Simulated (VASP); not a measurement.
All values below come from PBEsol GGA, VASP's PBE PAW potentials (set 64) (plane waves; VASP).

The input files of a VASP run:

File POSCAR:
```
MnSb
1.0
  1.9890044059  -3.4450567607   0.0000000000
  1.9890044059   3.4450567607   0.0000000000
  0.0000000000   0.0000000000   5.4379427300
Mn Sb
2 2
Direct
  0.0000000000   0.0000000000   0.5000000000
  0.0000000000   0.0000000000   1.0000000000
  0.3333330000   0.6666670000   0.2500000000
  0.6666670000   0.3333330000   0.7500000000
```

KPOINTS:
```
Automatic mesh
0
Gamma
8 8 5
0 0 0
```

**INCAR**
```
SYSTEM = MnSb
PREC = Accurate
ENCUT = 400
EDIFF = 1E-8
NELM = 100
ALGO = Normal
LREAL = .FALSE.
LASPH = .TRUE.
ISMEAR = 1
SIGMA = 0.1
GGA = PS
LMAXMIX = 4
ISPIN = 2
MAGMOM = 2.8 2.8 -0.1 -0.1
LORBIT = 10
LWAVE = .FALSE.
LCHARG = .FALSE.
IBRION = 1
ISIF = 2
NSW = 30
EDIFFG = -0.001
```

POTCAR, in this order: Mn_pv Sb (PBE.64 set). Program: vasp_std.

The run wrote:

OSZICAR:
```
       N       E                     dE             d eps       ncg     rms          rms(c)
DAV:   1     0.277253608461E+03    0.27725E+03   -0.16866E+04  3480   0.121E+03
DAV:   2    -0.153272439207E+02   -0.29258E+03   -0.28297E+03  3090   0.361E+02
DAV:   3    -0.303233225338E+02   -0.14996E+02   -0.14519E+02  3678   0.903E+01
DAV:   4    -0.306426044778E+02   -0.31928E+00   -0.31793E+00  3315   0.127E+01
DAV:   5    -0.306487403434E+02   -0.61359E-02   -0.61345E-02  3578   0.209E+00    0.163E+01
DAV:   6    -0.318270072730E+02   -0.11783E+01   -0.36868E+01  3246   0.604E+01    0.192E+01
DAV:   7    -0.284754880978E+02    0.33515E+01   -0.15186E+01  3142   0.418E+01    0.612E+00
DAV:   8    -0.285158424400E+02   -0.40354E-01   -0.76077E-01  3096   0.465E+00    0.254E+00
DAV:   9    -0.284914541695E+02    0.24388E-01   -0.17753E-01  3242   0.368E+00    0.897E-01
DAV:  10    -0.284919822242E+02   -0.52805E-03   -0.10967E-02  3269   0.851E-01    0.579E-01
DAV:  11    -0.284917359821E+02    0.24624E-03   -0.74660E-04  3422   0.232E-01    0.317E-01
DAV:  12    -0.284917585140E+02   -0.22532E-04   -0.33376E-04  3489   0.165E-01    0.155E-01
DAV:  13    -0.284917634854E+02   -0.49714E-05   -0.88631E-05  3283   0.741E-02    0.823E-02
DAV:  14    -0.284917661391E+02   -0.26537E-05   -0.18147E-05  3212   0.315E-02    0.229E-02
DAV:  15    -0.284917644099E+02    0.17292E-05   -0.17353E-06  3337   0.125E-02    0.859E-03
DAV:  16    -0.284917641929E+02    0.21697E-06   -0.18147E-07  3281   0.301E-03    0.158E-03
DAV:  17    -0.284917641010E+02    0.91889E-07   -0.19415E-08  2686   0.959E-04    0.895E-04
DAV:  18    -0.284917640322E+02    0.68873E-07   -0.21568E-09  1551   0.399E-04    0.669E-04
DAV:  19    -0.284917640444E+02   -0.12245E-07   -0.57750E-10  1561   0.208E-04    0.256E-04
DAV:  20    -0.284917640550E+02   -0.10597E-07   -0.15508E-10  1553   0.953E-05    0.900E-05
DAV:  21    -0.284917640534E+02    0.15616E-08   -0.42931E-11  1545   0.450E-05
   1 F= -.28491764E+02 E0= -.28492268E+02  d E =-.284918E+02  mag=     5.5952
```

File OUTCAR:
```
------------------------ aborting loop because EDIFF is reached ----------------------------------------
  FORCE on cell =-STRESS in cart. coord.  units (eV):
  Direction    XX          YY          ZZ          XY          YZ          ZX
  --------------------------------------------------------------------------------------
  Total        0.0063244      0.0063244      0.0036438      0.0000000      0.0000000      0.0000000
  in kB        0.1359667      0.1359667      0.0783380      0.0000000      0.0000000      0.0000000
  external PRESSURE =       0.1167571 kB  Pullay stress =       0.0000000 kB
  volume of cell :       74.52
      direct lattice vectors                 reciprocal lattice vectors
     1.989004406 -3.445056761  0.000000000     0.251382047 -0.145135490  0.000000000
     1.989004406  3.445056761  0.000000000     0.251382047  0.145135490  0.000000000
     0.000000000  0.000000000  5.437942730     0.000000000  0.000000000  0.183893073
 POSITION                                       TOTAL-FORCE (eV/Angst)
 -----------------------------------------------------------------------------------
      0.00000      0.00000      2.71897         0.000000     -0.000000      0.000000
      0.00000      0.00000      0.00000         0.000000     -0.000000      0.000000
      1.98900      1.14835      1.35949        -0.000000     -0.000000      0.000000
      1.98900     -1.14835      4.07846         0.000000      0.000000      0.000000
 -----------------------------------------------------------------------------------
    total drift:                                0.000000      0.000000      0.000000
  FREE ENERGIE OF THE ION-ELECTRON SYSTEM (eV)
  ---------------------------------------------------
  free  energy   TOTEN  =       -28.4917640534 eV

  energy  without entropy=      -28.4932767542  energy(sigma->0) =      -28.49226829

 total charge

# of ion       s       p       d       tot
------------------------------------------
    1        0.303   6.269   5.149  11.720
    2        0.303   6.269   5.149  11.720
    3        1.121   1.320   0.064   2.506
    4        1.121   1.320   0.064   2.506
--------------------------------------------------
tot          2.849  15.178  10.425  28.452

 magnetization (x)

# of ion       s       p       d       tot
------------------------------------------
    1        0.028   0.027   2.775   2.830
    2        0.028   0.027   2.775   2.830
    3       -0.005  -0.110   0.006  -0.109
    4       -0.005  -0.110   0.006  -0.109
--------------------------------------------------
tot          0.045  -0.167   5.563   5.441

 reached required accuracy - stopping structural energy minimisation
```
(Selected blocks of OUTCAR.)

The compound is MnSb in the NiAs type structure. It was relaxed first, which changed the volume by -13 %. The start is the result of an earlier pass.
